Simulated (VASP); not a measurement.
Computed with PBEsol GGA, VASP's PBE PAW potentials (set 64) (plane waves; VASP).

A VASP calculation is set up with these files.

### INCAR
```
! general
SYSTEM  = Cr
PREC    = Accurate
ENCUT   = 300
LREAL   = .False.   ! projection in real space or not
LASPH   = .True.   ! aspherical one-centre terms

! electronic loop
EDIFF   = 1E-6   ! SCF stop (eV)
NELM    = 100
ALGO    = Normal   ! blocked Davidson
LMAXMIX = 4   ! l cut-off of mixed one-centre charges

! smearing
ISMEAR  = 0   ! Gaussian
SIGMA   = 0.272   ! width (eV)

! functional
GGA     = PS   ! PBEsol

! spin
ISPIN   = 2

! ions
ISIF    = 2   ! forces and stress, cell fixed

! output
LWAVE   = .False.
LCHARG  = .False.
LORBIT  = 11   ! lm-projected
```

POSCAR:
```
Cr
1
    3.0134330000     0.0000000000     0.0000000000
    0.0000000000     4.2616390000     0.0000000000
    0.0000000000     0.0000000000    18.2980000000
Cr
8
Direct
  0.0000000000   0.7500000000   0.3279050000
  0.5000000000   0.2500000000   0.3279050000
  0.0000000000   0.2500000000   0.4426330000
  0.5000000000   0.7500000000   0.4426330000
  0.0000000000   0.7500000000   0.5573610000
  0.5000000000   0.2500000000   0.5573610000
  0.0000000000   0.2500000000   0.6720950000
  0.5000000000   0.7500000000   0.6720950000
```

**KPOINTS**
```
Automatic mesh
0
Gamma
10 7 1
0 0 0
```

POTCAR, in this order: Cr_pv (PBE.64 set). Program: vasp_std. The INCAR's line for the spin-polarised start is left out here.

Output of the run:

File OSZICAR:
```
...
DAV:  12    -0.691390115095E+02   -0.29634E+00   -0.50458E+00  7757   0.637E+00    0.681E+00
DAV:  13    -0.693647216064E+02   -0.22571E+00   -0.18399E+00  6932   0.485E+00    0.532E+00
DAV:  14    -0.681955707497E+02    0.11692E+01   -0.36394E+00  7403   0.439E+00    0.453E+00
DAV:  15    -0.682437253905E+02   -0.48155E-01   -0.56916E-01  8328   0.241E+00    0.303E+00
DAV:  16    -0.690682122895E+02   -0.82449E+00   -0.10306E-01  7757   0.121E+00    0.225E+00
DAV:  17    -0.698330186480E+02   -0.76481E+00   -0.31166E-01  7445   0.198E+00    0.121E+00
DAV:  18    -0.703167241514E+02   -0.48371E+00   -0.94692E-02  7721   0.106E+00    0.113E+00
DAV:  19    -0.709674339812E+02   -0.65071E+00   -0.51265E-01  7569   0.172E+00    0.112E+00
DAV:  20    -0.709116626670E+02    0.55771E-01   -0.23791E-02  8689   0.445E-01    0.103E+00
DAV:  21    -0.711045349974E+02   -0.19287E+00   -0.88039E-02  7418   0.763E-01    0.115E+00
DAV:  22    -0.712899639937E+02   -0.18543E+00   -0.13934E-01  7541   0.107E+00    0.116E+00
DAV:  23    -0.712417710469E+02    0.48193E-01   -0.25738E-02  7304   0.615E-01    0.116E+00
DAV:  24    -0.715915768693E+02   -0.34981E+00   -0.22839E-01  7180   0.122E+00    0.988E-01
DAV:  25    -0.722666958994E+02   -0.67512E+00   -0.41855E-01  7424   0.222E+00    0.109E+00
DAV:  26    -0.727168901664E+02   -0.45019E+00   -0.51436E-01  7696   0.236E+00    0.131E+00
DAV:  27    -0.727641256583E+02   -0.47235E-01   -0.36752E-02  7350   0.796E-01    0.135E+00
DAV:  28    -0.727107871817E+02    0.53338E-01   -0.13742E-02  7417   0.464E-01    0.138E+00
DAV:  29    -0.727911436395E+02   -0.80356E-01   -0.27618E-02  7446   0.461E-01    0.134E+00
DAV:  30    -0.724864497328E+02    0.30469E+00   -0.40461E-01  7484   0.157E+00    0.129E+00
DAV:  31    -0.716525695777E+02    0.83388E+00   -0.15903E+00  7549   0.311E+00    0.123E+00
DAV:  32    -0.709085474586E+02    0.74402E+00   -0.84608E-01  7772   0.250E+00    0.127E+00
DAV:  33    -0.707527828612E+02    0.15576E+00   -0.70043E-02  8079   0.790E-01    0.122E+00
DAV:  34    -0.710598625124E+02   -0.30708E+00   -0.61267E-02  7320   0.706E-01    0.115E+00
DAV:  35    -0.710760044617E+02   -0.16142E-01   -0.21426E-03  8307   0.158E-01    0.116E+00
DAV:  36    -0.711116638784E+02   -0.35659E-01   -0.15230E-03  7313   0.115E-01    0.112E+00
DAV:  37    -0.711137632452E+02   -0.20994E-02   -0.14282E-04  8320   0.361E-02    0.112E+00
DAV:  38    -0.712696966282E+02   -0.15593E+00   -0.18519E-02  7409   0.422E-01    0.108E+00
DAV:  39    -0.716358412294E+02   -0.36614E+00   -0.71922E-02  7356   0.663E-01    0.923E-01
DAV:  40    -0.723828877869E+02   -0.74705E+00   -0.47069E-01  7250   0.160E+00    0.166E+00
DAV:  41    -0.731943058514E+02   -0.81142E+00   -0.16882E+00  7818   0.239E+00    0.292E+00
DAV:  42    -0.729972155134E+02    0.19709E+00   -0.52302E-01  6871   0.130E+00    0.244E+00
DAV:  43    -0.730423615909E+02   -0.45146E-01   -0.15252E-02  8105   0.395E-01    0.244E+00
DAV:  44    -0.731867310793E+02   -0.14437E+00   -0.12537E-01  7376   0.691E-01    0.257E+00
DAV:  45    -0.728330019854E+02    0.35373E+00   -0.88247E-01  7338   0.169E+00    0.209E+00
DAV:  46    -0.725538919907E+02    0.27911E+00   -0.29410E-01  7773   0.122E+00    0.181E+00
DAV:  47    -0.719790767408E+02    0.57482E+00   -0.81673E-01  7297   0.204E+00    0.131E+00
DAV:  48    -0.712428064747E+02    0.73627E+00   -0.87950E-01  7631   0.226E+00    0.137E+00
DAV:  49    -0.711193650644E+02    0.12344E+00   -0.64951E-02  8333   0.675E-01    0.142E+00
DAV:  50    -0.709691830164E+02    0.15018E+00   -0.13700E-02  7638   0.318E-01    0.144E+00
DAV:  51    -0.698424663835E+02    0.11267E+01   -0.48613E-01  7325   0.176E+00    0.161E+00
DAV:  52    -0.699129918303E+02   -0.70525E-01   -0.14064E-02  7393   0.463E-01    0.161E+00
DAV:  53    -0.701205548436E+02   -0.20756E+00   -0.17726E-02  7293   0.357E-01    0.157E+00
DAV:  54    -0.708788365219E+02   -0.75828E+00   -0.25599E-01  7512   0.141E+00    0.119E+00
DAV:  55    -0.706412447807E+02    0.23759E+00   -0.47134E-02  7268   0.715E-01    0.114E+00
DAV:  56    -0.704850809059E+02    0.15616E+00   -0.12707E-02  7479   0.335E-01    0.109E+00
DAV:  57    -0.705586312185E+02   -0.73550E-01   -0.33581E-03  7145   0.172E-01    0.109E+00
DAV:  58    -0.705580446127E+02    0.58661E-03   -0.93299E-05  8709   0.304E-02    0.109E+00
DAV:  59    -0.704724107099E+02    0.85634E-01   -0.45966E-03  7074   0.176E-01    0.110E+00
DAV:  60    -0.705144506688E+02   -0.42040E-01   -0.15723E-03  7164   0.116E-01    0.109E+00
DAV:  61    -0.704259007661E+02    0.88550E-01   -0.54072E-03  7616   0.208E-01    0.114E+00
DAV:  62    -0.704294984805E+02   -0.35977E-02   -0.13326E-04  8004   0.405E-02    0.114E+00
DAV:  63    -0.705744584581E+02   -0.14496E+00   -0.82514E-03  7222   0.230E-01    0.114E+00
DAV:  64    -0.710957817048E+02   -0.52132E+00   -0.10849E-01  7465   0.857E-01    0.104E+00
DAV:  65    -0.714708357186E+02   -0.37505E+00   -0.63713E-02  7710   0.633E-01    0.100E+00
DAV:  66    -0.712643539744E+02    0.20648E+00   -0.89960E-02  7364   0.877E-01    0.115E+00
DAV:  67    -0.714362955967E+02   -0.17194E+00   -0.21384E-02  7407   0.455E-01    0.112E+00
DAV:  68    -0.717925014968E+02   -0.35621E+00   -0.83919E-02  7440   0.790E-01    0.104E+00
DAV:  69    -0.719604662291E+02   -0.16796E+00   -0.47573E-02  8017   0.592E-01    0.947E-01
DAV:  70    -0.720602483685E+02   -0.99782E-01   -0.19653E-02  7504   0.407E-01    0.911E-01
DAV:  71    -0.720852412096E+02   -0.24993E-01   -0.86529E-03  8049   0.255E-01    0.890E-01
DAV:  72    -0.722084588146E+02   -0.12322E+00   -0.40293E-02  7268   0.478E-01    0.995E-01
DAV:  73    -0.723455725413E+02   -0.13711E+00   -0.42234E-02  7708   0.581E-01    0.105E+00
DAV:  74    -0.725339242529E+02   -0.18835E+00   -0.90902E-02  7377   0.719E-01    0.124E+00
DAV:  75    -0.725263171677E+02    0.76071E-02   -0.58772E-03  7984   0.269E-01    0.125E+00
DAV:  76    -0.725146956157E+02    0.11622E-01   -0.47509E-03  8385   0.167E-01    0.125E+00
DAV:  77    -0.721888194629E+02    0.32588E+00   -0.33408E-01  7394   0.160E+00    0.104E+00
DAV:  78    -0.720615682017E+02    0.12725E+00   -0.87932E-02  7908   0.798E-01    0.110E+00
DAV:  79    -0.717727673819E+02    0.28880E+00   -0.14983E-01  7328   0.100E+00    0.123E+00
DAV:  80    -0.716194262156E+02    0.15334E+00   -0.47916E-02  7934   0.549E-01    0.134E+00
DAV:  81    -0.710530449459E+02    0.56638E+00   -0.16078E-01  7207   0.967E-01    0.123E+00
DAV:  82    -0.711905679177E+02   -0.13752E+00   -0.22411E-02  7198   0.453E-01    0.119E+00
DAV:  83    -0.712908788695E+02   -0.10031E+00   -0.51835E-03  7559   0.219E-01    0.114E+00
DAV:  84    -0.713732827326E+02   -0.82404E-01   -0.17100E-03  7583   0.135E-01    0.111E+00
DAV:  85    -0.709316708603E+02    0.44161E+00   -0.16806E-01  7315   0.110E+00    0.129E+00
DAV:  86    -0.726565257439E+02   -0.17249E+01   -0.22105E+00  7565   0.402E+00    0.144E+00
DAV:  87    -0.726050675681E+02    0.51458E-01   -0.11569E-01  7353   0.133E+00    0.135E+00
DAV:  88    -0.724337838941E+02    0.17128E+00   -0.11379E-01  7354   0.855E-01    0.122E+00
DAV:  89    -0.716668483667E+02    0.76694E+00   -0.13083E+00  7453   0.267E+00    0.118E+00
DAV:  90    -0.712348873112E+02    0.43196E+00   -0.26861E-01  7829   0.122E+00    0.139E+00
DAV:  91    -0.711856329572E+02    0.49254E-01   -0.12390E-02  8474   0.305E-01    0.147E+00
DAV:  92    -0.711177355782E+02    0.67897E-01   -0.36973E-03  7694   0.176E-01    0.152E+00
DAV:  93    -0.711555533666E+02   -0.37818E-01   -0.12773E-03  7414   0.993E-02    0.157E+00
DAV:  94    -0.711781029626E+02   -0.22550E-01   -0.59490E-04  7537   0.665E-02    0.159E+00
DAV:  95    -0.709759341800E+02    0.20217E+00   -0.27436E-02  7324   0.457E-01    0.166E+00
DAV:  96    -0.630153840506E+02    0.79606E+01   -0.10592E+01  7349   0.916E+00    0.505E+00
DAV:  97    -0.637560777444E+02   -0.74069E+00   -0.26920E-01  7568   0.242E+00    0.477E+00
DAV:  98    -0.624271718334E+02    0.13289E+01   -0.14835E-01  7731   0.117E+00    0.534E+00
DAV:  99    -0.623941272178E+02    0.33045E-01   -0.64294E-03  8327   0.310E-01    0.536E+00
DAV: 100    -0.635234175630E+02   -0.11293E+01   -0.10381E-01  7663   0.972E-01
   1 F= -.63523418E+02 E0= -.63302015E+02  d E =-.442805E+00  mag=    13.2183
```

### OUTCAR
```
------------------------ aborting loop EDIFF was not reached (unconverged)  ----------------------------
  FORCE on cell =-STRESS in cart. coord.  units (eV):
  Direction    XX          YY          ZZ          XY          YZ          ZX
  --------------------------------------------------------------------------------------
  Total      -11.9147154     -0.6718052    -13.5496905      0.0000000      0.0000000      0.0000000
  in kB      -81.2367298     -4.5804922    -92.3842920      0.0000000      0.0000000      0.0000000
  external PRESSURE =     -59.4005046 kB  Pullay stress =       0.0000000 kB
  volume of cell :      234.99
      direct lattice vectors                 reciprocal lattice vectors
     3.013433000  0.000000000  0.000000000     0.331847431  0.000000000  0.000000000
     0.000000000  4.261639000  0.000000000     0.000000000  0.234651504  0.000000000
     0.000000000  0.000000000 18.298000000     0.000000000  0.000000000  0.054650782
 POSITION                                       TOTAL-FORCE (eV/Angst)
 -----------------------------------------------------------------------------------
      0.00000      3.19623      6.00001         0.000000     -0.000000      3.250829
      1.50672      1.06541      6.00001         0.000000      0.000000      3.250829
      0.00000      1.06541      8.09930        -0.000000     -0.000000      0.249239
      1.50672      3.19623      8.09930         0.000000     -0.000000      0.249239
      0.00000      3.19623     10.19859        -0.000000     -0.000000     -0.249239
      1.50672      1.06541     10.19859         0.000000     -0.000000     -0.249239
      0.00000      1.06541     12.29799         0.000000      0.000000     -3.250829
      1.50672      3.19623     12.29799         0.000000      0.000000     -3.250829
 -----------------------------------------------------------------------------------
    total drift:                                0.000000      0.000000      0.250120
  FREE ENERGIE OF THE ION-ELECTRON SYSTEM (eV)
  ---------------------------------------------------
  free  energy   TOTEN  =       -63.5234175630 eV

  energy  without entropy=      -63.0806130166  energy(sigma->0) =      -63.30201529

 total charge

# of ion       s       p       d       tot
------------------------------------------
    1        0.329   6.249   4.152  10.729
    2        0.329   6.249   4.152  10.729
    3        0.377   6.306   4.051  10.735
    4        0.377   6.306   4.051  10.735
    5        0.377   6.306   4.051  10.735
    6        0.377   6.306   4.051  10.735
    7        0.329   6.249   4.152  10.729
    8        0.329   6.249   4.152  10.729
--------------------------------------------------
tot          2.823  50.219  32.813  85.856

 magnetization (x)

# of ion       s       p       d       tot
------------------------------------------
    1        0.079   0.090   2.816   2.984
    2        0.079   0.090   2.816   2.984
    3       -0.011  -0.022  -0.538  -0.571
    4       -0.011  -0.022  -0.538  -0.571
    5       -0.011  -0.022  -0.538  -0.571
    6       -0.011  -0.022  -0.538  -0.571
    7        0.079   0.090   2.816   2.984
    8        0.079   0.090   2.816   2.984
--------------------------------------------------
tot          0.272   0.269   9.111   9.653
```
(Selected blocks of OUTCAR.)

stdout:
```
...
DAV:  81    -0.710530449459E+02    0.56638E+00   -0.16078E-01  7207   0.967E-01    0.123E+00
DAV:  82    -0.711905679177E+02   -0.13752E+00   -0.22411E-02  7198   0.453E-01    0.119E+00
DAV:  83    -0.712908788695E+02   -0.10031E+00   -0.51835E-03  7559   0.219E-01    0.114E+00
DAV:  84    -0.713732827326E+02   -0.82404E-01   -0.17100E-03  7583   0.135E-01    0.111E+00
DAV:  85    -0.709316708603E+02    0.44161E+00   -0.16806E-01  7315   0.110E+00    0.129E+00
DAV:  86    -0.726565257439E+02   -0.17249E+01   -0.22105E+00  7565   0.402E+00    0.144E+00
DAV:  87    -0.726050675681E+02    0.51458E-01   -0.11569E-01  7353   0.133E+00    0.135E+00
DAV:  88    -0.724337838941E+02    0.17128E+00   -0.11379E-01  7354   0.855E-01    0.122E+00
DAV:  89    -0.716668483667E+02    0.76694E+00   -0.13083E+00  7453   0.267E+00    0.118E+00
DAV:  90    -0.712348873112E+02    0.43196E+00   -0.26861E-01  7829   0.122E+00    0.139E+00
DAV:  91    -0.711856329572E+02    0.49254E-01   -0.12390E-02  8474   0.305E-01    0.147E+00
DAV:  92    -0.711177355782E+02    0.67897E-01   -0.36973E-03  7694   0.176E-01    0.152E+00
DAV:  93    -0.711555533666E+02   -0.37818E-01   -0.12773E-03  7414   0.993E-02    0.157E+00
DAV:  94    -0.711781029626E+02   -0.22550E-01   -0.59490E-04  7537   0.665E-02    0.159E+00
DAV:  95    -0.709759341800E+02    0.20217E+00   -0.27436E-02  7324   0.457E-01    0.166E+00
DAV:  96    -0.630153840506E+02    0.79606E+01   -0.10592E+01  7349   0.916E+00    0.505E+00
DAV:  97    -0.637560777444E+02   -0.74069E+00   -0.26920E-01  7568   0.242E+00    0.477E+00
DAV:  98    -0.624271718334E+02    0.13289E+01   -0.14835E-01  7731   0.117E+00    0.534E+00
DAV:  99    -0.623941272178E+02    0.33045E-01   -0.64294E-03  8327   0.310E-01    0.536E+00
DAV: 100    -0.635234175630E+02   -0.11293E+01   -0.10381E-01  7663   0.972E-01

 -----------------------------------------------------------------------------
|                                                                             |
|           W    W    AA    RRRRR   N    N  II  N    N   GGGG   !!!           |
|           W    W   A  A   R    R  NN   N  II  NN   N  G    G  !!!           |
|           W    W  A    A  R    R  N N  N  II  N N  N  G       !!!           |
|           W WW W  AAAAAA  RRRRR   N  N N  II  N  N N  G  GGG   !            |
|           WW  WW  A    A  R   R   N   NN  II  N   NN  G    G                |
|           W    W  A    A  R    R  N    N  II  N    N   GGGG   !!!           |
|                                                                             |
|     The electronic self-consistency was not achieved in the given           |
|     number of steps (NELM). The forces and other quantities evaluated       |
|     might not be reliable so examine the results carefully. If you find     |
|     spurious results, we suggest increasing NELM, if you were close to      |
|     convergence or switching to a different ALGO or adjusting the           |
|     density mixing parameters otherwise.                                    |
|                                                                             |
 -----------------------------------------------------------------------------

   1 F= -.63523418E+02 E0= -.63302015E+02  d E =-.442805E+00  mag=    13.2183
```

Convergence was not reached.

At this cut-off the stress carries a Pulay error, which pulls relaxed volumes low. The cell holds a wide vacuum, so values per volume refer to the whole cell. The run has a spin-polarised start. Other spin orders were not tried in this run.

The cell is a thin slab of ordinary body-centred cubic chromium with vacuum, cut parallel to the densest atomic planes and stretched in plane.
